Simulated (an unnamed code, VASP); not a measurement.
**Cross-check of TiS2 between VASP and the unnamed code**

One calculation is typed for both programs; each brings its own data sets. How far apart do they land? Of the first pair: The structure shown is the start of the unnamed-code relaxation below; VASP solves that cell, so the two are compared at the walk's first step.

Program: the unnamed code. Level of theory: plane waves, with VASP 6.6.1 beside it; PBE. Results are calculated unless marked as measured.

### 1. The structure

The cell holds 3 atoms: 1 Ti and 2 S. Its edges and angles: a = 3.318 Å, b = 3.318 Å, c = 29.382 Å, α = 90.0°, β = 90.0°, γ = 120.0°. Vacuum lies along c. The height across the vacuum is the one that the program set for its solve, not the one typed.

Coordinates:

```cif
data_structure
_symmetry_space_group_name_H-M 'P 1'
_symmetry_Int_Tables_number 1
_cell_length_a 3.3180
_cell_length_b 3.3180
_cell_length_c 29.3817
_cell_angle_alpha 90.000
_cell_angle_beta 90.000
_cell_angle_gamma 120.000
_cell_volume 280.13
loop_
_atom_site_label
_atom_site_type_symbol
_atom_site_fract_x
_atom_site_fract_y
_atom_site_fract_z
_atom_site_occupancy
Ti1 Ti 0.00000 0.00000 0.31977 1
S2 S 0.33333 0.66667 0.36726 1
S3 S 0.66667 0.33333 0.27228 1
```

### 2. The unnamed code: relaxation, PBE

The unnamed code runs on its default PAW (the set named soft_2) files.

The two programs are compared at the cell with which this relaxation starts, whose forces are those of its first step.

input.yaml

```yaml
crystal:
  lattice:
    - [3.318, 0.0, 0.0]
    - [-1.659, 2.8734722898, 0.0]
    - [0.0, 0.0, 18.7908364338]
  atoms:
    - { symbol: Ti, position: [0.0, 0.0, 0.5] }
    - { symbol: S, position: [0.3333333333, 0.6666666667, 0.5742605696] }
    - { symbol: S, position: [0.6666666667, 0.3333333333, 0.4257394304] }
  periodic: [true, true, false]
kpoints:
  mp_grid: { grid: [9, 9, 1] }
hamiltonian:
  xc: pbe
scf:
  occupations: { method: fermi_dirac, width: 0.02 }
relax:
  f_tol: 0.01
  max_steps: 80
  cell: {}
```

Launch:

```console
$ dft run input.yaml --threads 8 --pin off --max-ram 14745MiB --backend cpu --events-out ev --progress --plain --runs-dir out
```

Numbers of over 12 decimals in the logs are rounded to 6 here.

The program printed:

```text
Warning: crystal.periodic: the lattice vector that does not repeat stood 0.000° off the slab's normal, 18.791 Å along it as the deck builds it. The run solves the slab on a vector along the normal, 29.382 Å long, with every atom where it was (on the deck's vector they left 16.00 Å outside them, and the widest stretch free of ions among them is 1.40 Å). A fractional position that the run reports is one of the run's ce [...]
crystal.periodic: the lattice vector that does not repeat stood 0.000° off the slab's normal, 18.791 Å along it as the deck builds it. The run solves the slab on a vector along the normal, 29.382 Å long, with every atom where it was (on the deck's vector they left 16.00 Å outside them, and the widest stretch free of ions among them is 1.40 Å). A fractional position that the run reports is one of the run's cell, which [...]
Engine: dft, aarch64-unknown-linux-gnu
Pseudopotentials: kind: paw
Pseudopotential: Ti, paw, valence charge 12, recommended cutoff 420 eV (normal), Ti.paw
Pseudopotential: S, paw, valence charge 6, recommended cutoff 420 eV (normal), S.paw
Functional definition: PBE
  parameter kappa = 0.804
  parameter beta = 0.066725
  exchange = pbe_x(kappa = kappa, mu = beta*pi^2/3)
  correlation = pbe_c(beta = beta)
Crystal: 3 atoms, lattice volume = 280.130 Å³
Basis set: ecut = 420 eV, 5547 PW (Γ), exchange–correlation on 48×48×400 points (8 copies of the dense FFT grid, shifted against one another)
Bands: 16, of which v1, the nominal top of the filled ones, is band 12 counted from 1 (11 counted from 0)
Symmetry: 12 space group operations
Space group: P-3m1 (ITA 164), of the structure as read, at distance tolerance 6.5e-5 Å
k-points: 12 of 81
Non-local potential: Ti, projectors of the file, l = 0: 3, l = 1: 2, l = 2: 3, l = 3: 1
Non-local potential: S, projectors of the file, l = 0: 2, l = 1: 2, l = 2: 2
PAW form: soft (Blöchl's): semilocal exchange-correlation on the pseudo side does not see the compensation charge
PAW one-centre angular grid: Ti, 590 points (default); XC on 64 Gauss nodes
PAW one-centre angular grid: S, 110 points (default); XC on 64 Gauss nodes
Initial density: superposition of atomic densities (neutral atoms: chi_scale 0, normalization atom), corrected by the library's trained network
Initial wavefunctions: pseudopotential atomic-orbital guess
Functional: x = pbe(κ = 0.804, μ = 0.219515), c = pbe(β = 0.066725)
SCF iter   1: F=—  HF=-4307.587131 eV  |F-HF|=—  |Δ(HF+E_count)|=         —  Δρ=1.14e-3  dr2=6.59e-3  ethr=1.77e-3  ⟨swp⟩=13.2  Hψ=1716  notcnv=0
preconditioner: auto → LDOS  [insulator: Δε(μ)=0.579 eV  Ē_g=7.304 eV  σ=0.020 eV  W_gap=0.67  n_scr=16 (ndim 8)  ℏωp=8.9 eV  f_vac=0.772  D(μ)=1.67/eV (n_scr^D=8)  ε∞_Penn≈2.5  β→1.0]
SCF iter   2: F=—  HF=-4307.587093 eV  |F-HF|=—  |Δ(HF+E_count)|=   3.79e-5  Δρ=5.14e-4  dr2=1.16e-3  ethr=2.74e-5  ⟨swp⟩=3.6  Hψ=602  notcnv=0
[...]
SCF iter   1: F=—  HF=-4307.694073 eV  |F-HF|=—  |Δ(HF+E_count)|=         —  Δρ=3.64e-3  dr2=1.21e-1  ethr=5.51e-4  ⟨swp⟩=2.0  Hψ=1828  notcnv=0
preconditioner: auto → LDOS  [insulator: Δε(μ)=0.552 eV  Ē_g=7.091 eV  σ=0.020 eV  W_gap=0.52  n_scr=16 (ndim 8)  ℏωp=8.7 eV  f_vac=0.770  D(μ)=1.68/eV (n_scr^D=8)  ε∞_Penn≈2.5  β→1.0]
SCF iter   2: F=—  HF=-4307.688427 eV  |F-HF|=—  |Δ(HF+E_count)|=   5.65e-3  Δρ=2.53e-3  dr2=6.18e-2  ethr=5.05e-4  ⟨swp⟩=2.5  Hψ=326  notcnv=0
SCF iter   3: F=—  HF=-4307.679600 eV  |F-HF|=—  |Δ(HF+E_count)|=   8.83e-3  Δρ=5.25e-4  dr2=8.33e-4  ethr=2.58e-4  ⟨swp⟩=2.3  Hψ=324  notcnv=0
SCF iter   4: F=—  HF=-4307.679173 eV  |F-HF|=—  |Δ(HF+E_count)|=   4.27e-4  Δρ=2.38e-4  dr2=2.12e-4  ethr=3.47e-6  ⟨swp⟩=3.9  Hψ=520  notcnv=0
SCF iter   5: F=—  HF=-4307.679088 eV  |F-HF|=—  |Δ(HF+E_count)|=   8.54e-5  Δρ=1.17e-4  dr2=5.07e-5  ethr=8.81e-7  ⟨swp⟩=2.3  Hψ=289  notcnv=0
SCF iter   6: F=—  HF=-4307.679096 eV  |F-HF|=—  |Δ(HF+E_count)|=   8.62e-6  Δρ=2.32e-5  dr2=2.43e-6  ethr=2.11e-7  ⟨swp⟩=3.0  Hψ=384  notcnv=0
SCF iter   7: F=-4307.679098 eV  HF=-4307.679098 eV  |F-HF|=1.04e-8  |Δ(HF+E_count)|=   1.65e-6  Δρ=3.73e-6  dr2=4.53e-8  ethr=1.25e-9  ⟨swp⟩=7.0  Hψ=950  notcnv=0
SCF 2 converged in 7 iterations: F = -4307.679098 eV  dr2 = 4.53e-8
relax step   2: F+E_penalty+E_count = -4307.67909786 eV  Δ(F+E_penalty+E_count) = -9.231e-2 eV  max|allowed force component| = 5.744e-2 eV/Å  Δτ_max = 0.0412 Å  P = +1.223 N/m  Ω = 288.644 Å³  energy of the carried Pulay correction = -1.064e-4 eV  fix = [c, alpha, beta]  reactions: c +0.000 N/m  (7 SCF iters, dr2 threshold 3.00e-7 eV, accepted)
[...]
relax step   3: F+E_penalty+E_count = -4307.68801612 eV  Δ(F+E_penalty+E_count) = -8.918e-3 eV  max|allowed force component| = 7.326e-3 eV/Å  Δτ_max = 0.0129 Å  P = +0.222 N/m  Ω = 295.169 Å³  energy of the carried Pulay correction = -1.857e-4 eV  fix = [c, alpha, beta]  reactions: c +0.000 N/m  (7 SCF iters, dr2 threshold 3.00e-7 eV, accepted)
[...]
relax step   4: F+E_penalty+E_count = -4307.68850695 eV  Δ(F+E_penalty+E_count) = -4.908e-4 eV  max|allowed force component| = 2.165e-3 eV/Å  Δτ_max = 0.0058 Å  P = -0.005 N/m  Ω = 297.099 Å³  energy of the carried Pulay correction = -2.089e-4 eV  fix = [c, alpha, beta]  reactions: c -0.000 N/m  (6 SCF iters, dr2 threshold 7.56e-8 eV, accepted)
[...]
relax step   5: F+E_penalty+E_count = -4307.68875195 eV  Δ(F+E_penalty+E_count) = -2.450e-4 eV  max|allowed force component| = 2.243e-3 eV/Å  Δτ_max = 0.0000 Å  P = +0.001 N/m  Ω = 297.099 Å³  fix = [c, alpha, beta]  reactions: c +0.000 N/m  stress off target by 5.40e-4 N/m on what of the cell is left free  SCF on the basis re-selected at this cell (its energy is not comparable with the rows above)  (6 SCF iters)
basis re-selected at this cell: Δ(F+E_penalty+E_count) = -2.450e-4 eV, ΔP = +0.005 N/m vs the last step (what re-selecting the basis moved, of the pressure what is left beyond the Pulay correction that the steps carried, after the strain that the cell walked since its last selection, with what the two solves' SCF thresholds leave and, on support functions, any second-order correction that the steps lacked; it is no m [...]
SCF converged after 6 iterations
Free energy (F): -4307.688752 eV
Harris-Foulkes:  -4307.688752 eV  (|F-HF|=6.11e-10)
Internal energy: -4307.687586 eV  (E = F + TS)
E sigma→0 (E₀):  -4307.688169 eV
Entropy (-TS):   -0.001166 eV (-0.389 meV/atom)
Fermi energy:    -5.758041 eV
--- Per-component energies (eV) ---
  E_band       = -541.061314
  E_kinetic    = 484.608519
  E_local      = -32396.774684  (includes V_loc(G=0)·N_el)
  E_nonlocal   = 62.559140
  E_hartree    = 15892.107731
  E_xc         = -292.132821
  E_vxc        = -297.328292  (∫ρ·V_xc dr)
  E_paw        = -2246.691505  (= ΣΔE_a)
  E_vpaw       = -178.342029  (= ΣTr[D̂ρ^β])
  E_aug_tail   = 0.000134  (compensation charges beyond the density's cutoff)
  E_ewald      = 14188.635900
  E_smearing   = -0.001166  (= −TS)
  E_closure    = -0.000000  (closes the sum)
  Σ components = -4307.688752   (vs F -4307.688752, Δ=0.00e0)
--- Forces (eV/Å), atoms counted from 1 ---
  atom   1  Ti     0.00000000    -0.00000000     0.00000000
  atom   2  S      0.00000000    -0.00000000    -0.00224343
  atom   3  S     -0.00000000     0.00000000     0.00224343
  max |Σ_I F_I| component: 1.85e-17 eV/Å
--- 2D stress c σ (N/m, compression-positive) ---
        0.000540      -0.000000      -0.000000
       -0.000000       0.000540      -0.000000
       -0.000000      -0.000000       0.000000
  P = ½ c Tr σ = 0.0005 N/m
--- Relaxed structure (4 steps of the walk, 4 accepted, 1 SCFs on fresh bases) ---
  F+E_penalty+E_count = -4307.68875195 eV   max|allowed force component| = 2.243e-3 eV/Å   (the final SCF, on the basis selected at the relaxed cell)
  cell:  # Å, volume = 297.0991 Å³
    - [3.417017, 0, 0]
    - [-1.708508, 2.959223, 0]
    - [0, 0, 29.381673]
  atoms:
    - { symbol: Ti, position: [0, 0, 0.319771] }
    - { symbol: S, position: [0.333333, 0.666667, 0.368029] }
    - { symbol: S, position: [0.666667, 0.333333, 0.271514] }
```

Wall time 2.6 s (8 threads of Arm Neoverse V2, shared host); peak memory 0.67 GiB.

In the SCF lines HF is the Harris–Foulkes energy and dr2 the Hartree energy of the density residual, in eV; the loop may stop once dr2 is under the threshold and the program's other checks hold. Hψ counts applications of the Hamiltonian.

### 3. VASP: single point, PBE, start cell, pair 1

The same cell, functional, mesh and smearing now go to VASP, with its own data sets.

Lines of VASP's logs that name or quote its potential files are left out.

INCAR

```
SYSTEM = TiS2
PREC = Accurate
ENCUT = 400
EDIFF = 1E-06
NELM = 120
ISMEAR = -1
SIGMA = 0.02
LREAL = .FALSE.
ALGO = Normal
GGA = PE
NBANDS = 18
LASPH = .TRUE.
LORBIT = 11
LWAVE = .FALSE.
LCHARG = .FALSE.
ISIF = 2
LDIPOL = .TRUE.
IDIPOL = 3
DIPOL = 0.5 0.5 0.32
LVHAR = .TRUE.
GGA_COMPAT = .FALSE.
NELMDL = -8
```

POSCAR

```
TiS2
1.0
    3.3180000000      0.0000000000      0.0000000000
   -1.6590000000      2.8734720000      0.0000000000
    0.0000000000      0.0000000000     29.3816730000
Ti S
1 2
Direct
    0.0000000000      0.0000000000      0.3197713759
    0.3333333333      0.6666666667      0.3672641786
    0.6666666667      0.3333333333      0.2722785731
```

KPOINTS

```
Automatic mesh
0
Gamma
9 9 1
0 0 0
```

The projector-augmented-wave data sets are Ti_sv and S (PBE family, release 64).

Launch:

```console
$ mpirun -np 1 vasp_std
```

The program printed:

```text
[banner, memory and clock lines left out]
running    1 mpi-ranks, on    1 nodes
 distrk:  each k-point on    1 cores,    1 groups
 distr:  one band on    1 cores,    1 groups

 POSCAR found type information on POSCAR TiS
 POSCAR found :  2 types and       3 ions
 LDA part: xc-table for (Slater+PW92), standard interpolation
 POSCAR, INCAR and KPOINTS ok, starting setup
 FFT: planning ... GRIDC
 FFT: planning ... GRID_SOFT
 FFT: planning ... GRID
 WAVECAR not read
 entering main loop
       N       E                     dE             d eps       ncg     rms          rms(c)
DAV:   1     0.166332476353E+03    0.16633E+03   -0.98399E+03   528   0.840E+02
DAV:   2     0.151441226347E+01   -0.16482E+03   -0.16115E+03   560   0.236E+02
DAV:   3    -0.223333689483E+02   -0.23848E+02   -0.23782E+02   756   0.841E+01
DAV:   4    -0.232720644634E+02   -0.93870E+00   -0.93712E+00   604   0.161E+01
DAV:   5    -0.233417758735E+02   -0.69711E-01   -0.69697E-01   666   0.333E+00
DAV:   6    -0.233423263464E+02   -0.55047E-03   -0.55045E-03   640   0.382E-01
DAV:   7    -0.233423453605E+02   -0.19014E-04   -0.19014E-04   686   0.569E-02
DAV:   8    -0.233423455184E+02   -0.15788E-06   -0.15792E-06   632   0.597E-03    0.156E+01
DAV:   9    -0.206310234700E+02    0.27113E+01   -0.25360E+01   550   0.459E+01    0.100E+01
DAV:  10    -0.201551888540E+02    0.47583E+00   -0.12949E+01   560   0.293E+01    0.621E+00
DAV:  11    -0.199565644534E+02    0.19862E+00   -0.36459E+00   488   0.165E+01    0.302E+00
DAV:  12    -0.198485383147E+02    0.10803E+00   -0.55611E-01   504   0.647E+00    0.726E-01
DAV:  13    -0.198461087381E+02    0.24296E-02   -0.18880E-02   514   0.102E+00    0.528E-01
DAV:  14    -0.198460033822E+02    0.10536E-03   -0.57309E-03   528   0.431E-01    0.364E-01
[...]
DAV:  21    -0.198438516197E+02   -0.40106E-04   -0.73315E-06   506   0.225E-02    0.867E-03
DAV:  22    -0.198439072510E+02   -0.55631E-04   -0.65923E-06   530   0.157E-02    0.667E-03
DAV:  23    -0.198439204192E+02   -0.13168E-04   -0.28202E-06   450   0.134E-02    0.477E-03
DAV:  24    -0.198439374449E+02   -0.17026E-04   -0.11273E-06   376   0.631E-03    0.246E-03
DAV:  25    -0.198439410685E+02   -0.36236E-05   -0.22467E-07   390   0.366E-03    0.204E-03
DAV:  26    -0.198439462289E+02   -0.51604E-05   -0.16365E-07   356   0.165E-03    0.652E-04
DAV:  27    -0.198439503672E+02   -0.41383E-05   -0.15739E-07   378   0.213E-03    0.611E-04
DAV:  28    -0.198439510747E+02   -0.70756E-06   -0.13484E-08   328   0.842E-04
   1 F= -.19843951E+02 E0= -.19842990E+02  d E =-.192238E-02
```

Hardware: 1 MPI rank of Intel Xeon Platinum 8375C at 2.90GHz (Ice Lake), shared host.

[end of part 1 of 2]

[Lines on the potential files, build, host, timing and source positions are cut from VASP's logs without a mark.]

[Logs are printed without paths, hosts, clocks, repeated set-up lines and the standing remarks that a program may print on its own settings, such as how far it seeks lower states.]

[Hosts, paths, dates, database ids (printed as entryN), source tags and the programs' standing remarks are cut or masked in the printed files.]

[VASP runs that did not converge can be left out without a line of their own.]
